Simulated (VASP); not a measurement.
The system is BaSr.

```
Ba Sr
1.0
     3.97179    0.00000    0.00000
    -1.98589    3.43967    0.00000
     0.00000    0.00000    5.29317
Ba Sr
1 1
Direct
  0.66667 0.33333 0.50000
  0.00000 0.00000 0.00000
```

The cell was built by a generator and needn't be a form met in nature.

* Program: VASP 6.6.1
* Task: relaxation of cell and atoms
* Functional: r2SCAN
* Potentials or basis: VASP PAW PBE potentials, release 64 (Ba_sv, Sr_sv)
* Cutoff: 600 eV
* k mesh: 8 × 8 × 5
* Occupations: methfessel-paxton, width 0.1 eV
* Spin: no spin polarisation

At the start: pressure 8.9 GPa; volume 36.16 Å³/atom.

Where does the relaxation end?

Over 13 steps the energy falls by 617.8 meV/atom and the volume is 61.31 Å³/atom (+69.6 %); space group P-6m2 (No. 187, to 0.05 Å).

The path:
| step | energy change (eV) | largest force (eV/Å) | pressure (GPa) | volume (Å³) |
| --- | --- | --- | --- | --- |
| 1 | 0.0000 | 0.0000 | 8.87 | 72.31 |
| 2 | -0.8281 | 0.0000 | 3.10 | 95.33 |
| 3 | -1.1189 | 0.0000 | 0.47 | 120.45 |
| 4 | -1.1333 | 0.0000 | -0.23 | 129.67 |
| 5 | -1.1337 | 0.0000 | -0.13 | 128.30 |
| 6 | -1.1807 | 0.0000 | -0.20 | 128.24 |
| 7 | -1.2207 | 0.0000 | -0.34 | 126.87 |
| 8 | -1.2302 | 0.0000 | -0.33 | 127.55 |
| 9 | -1.2305 | 0.0000 | -0.33 | 127.50 |
| 10 | -1.2355 | 0.0000 | -0.05 | 123.31 |
| 11 | -1.2356 | 0.0000 | -0.01 | 122.73 |
| 12 | -1.2356 | 0.0000 | 0.00 | 122.64 |
| 13 | -1.2356 | 0.0000 | 0.00 | 122.63 |

Final structure:
```yaml
crystal:
  lattice:
    - [4.40625, 0.00000, 0.00000]
    - [-2.20312, 3.81592, 0.00000]
    - [0.00000, 0.00000, 7.29323]
  atoms:
    - { symbol: Ba, position: [0.66667, 0.33333, 0.50000] }
    - { symbol: Sr, position: [0.00000, 0.00000, 0.00000] }
```

Caveat: the volume moved by over 15 % at a fixed basis, so the end points are rough; the PAW data sets were made with another functional, which shifts forces and pressure a little.

Cost: the r2SCAN cell relaxation behind this (2 atoms in its input) took 13 min of wall time on one MPI rank of Intel Xeon Platinum 8488C (Sapphire Rapids). Command: `mpirun -np 1 vasp_std > vasp.out`. The host was shared with other jobs.
